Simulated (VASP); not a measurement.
Level of theory: PBE GGA, VASP's PBE PAW potentials (set 64) (plane waves; VASP).

A VASP calculation is set up with these files.

POSCAR:
```
Mg2Sn
4.6232910
  0.0000000000   0.7071067685   0.7071067685
  0.7071067685   0.0000000000   0.7071067685
  0.7071067685   0.7071067685   0.0000000000
Mg Sn
2 1
Cartesian
  0.3535533843   0.3535533843   0.3535533843
  1.0606601528   1.0606601528   1.0606601528
  1.4142135371   0.7071067685   0.7071067685
```

INCAR:
```
SYSTEM = Mg2Sn
PREC = Accurate; ENCUT = 480; LREAL = .FALSE.
LASPH = .TRUE.
EDIFF = 1E-7; NELM = 100; ALGO = Normal
LMAXMIX = 4
ISMEAR = 1; SIGMA = 0.1
GGA = PE
ISIF = 2
LWAVE = .FALSE.; LCHARG = .FALSE.
```

### KPOINTS
```
K-points
0
G
  8 8 8
0 0 0
```

POTCAR, in this order: Mg Sn_d (PBE.64 set). Program: vasp_std.

The run wrote:

File OSZICAR:
```
       N       E                     dE             d eps       ncg     rms          rms(c)
DAV:   1     0.891695039089E+02    0.89170E+02   -0.83599E+03   764   0.144E+03
DAV:   2    -0.570279011823E+00   -0.89740E+02   -0.87956E+02   784   0.315E+02
DAV:   3    -0.738608651622E+01   -0.68158E+01   -0.66664E+01   959   0.838E+01
DAV:   4    -0.754308420485E+01   -0.15700E+00   -0.15695E+00   864   0.140E+01
DAV:   5    -0.754952878108E+01   -0.64446E-02   -0.64444E-02  1022   0.270E+00    0.350E+00
DAV:   6    -0.732900724099E+01    0.22052E+00   -0.22581E-01   929   0.219E+00    0.201E+00
DAV:   7    -0.726303133974E+01    0.65976E-01   -0.21086E-01   854   0.327E+00    0.452E-01
DAV:   8    -0.726422138748E+01   -0.11900E-02   -0.12675E-02   909   0.152E+00    0.169E-01
DAV:   9    -0.726446042728E+01   -0.23904E-03   -0.85274E-04   929   0.390E-01    0.280E-02
DAV:  10    -0.726446300018E+01   -0.25729E-05   -0.93414E-05   857   0.605E-02    0.947E-03
DAV:  11    -0.726446834536E+01   -0.53452E-05   -0.16634E-05   832   0.400E-02    0.476E-03
DAV:  12    -0.726446841082E+01   -0.65458E-07   -0.38559E-07   968   0.841E-03
   1 F= -.72644684E+01 E0= -.72645314E+01  d E =0.188824E-03
```

OUTCAR:
```
------------------------ aborting loop because EDIFF is reached ----------------------------------------
  FORCE on cell =-STRESS in cart. coord.  units (eV):
  Direction    XX          YY          ZZ          XY          YZ          ZX
  --------------------------------------------------------------------------------------
  Total        2.8292117      2.8292117      2.8292117      0.0000000     -0.0000000     -0.0000000
  in kB       64.8690234     64.8690234     64.8690234      0.0000000     -0.0000000     -0.0000000
  external PRESSURE =      64.8690234 kB  Pullay stress =       0.0000000 kB
  volume of cell :       69.88
      direct lattice vectors                 reciprocal lattice vectors
     0.000000000  3.269160359  3.269160359    -0.152944470  0.152944470  0.152944470
     3.269160359  0.000000000  3.269160359     0.152944470 -0.152944470  0.152944470
     3.269160359  3.269160359  0.000000000     0.152944470  0.152944470 -0.152944470
  FREE ENERGIE OF THE ION-ELECTRON SYSTEM (eV)
  ---------------------------------------------------
  free  energy   TOTEN  =        -7.2644684108 eV

  energy  without entropy=       -7.2646572349  energy(sigma->0) =       -7.26453135
```
(Selected blocks of OUTCAR.)

The compound is Mg2Sn in the antifluorite structure. This cell was strained or had an atom moved on purpose.
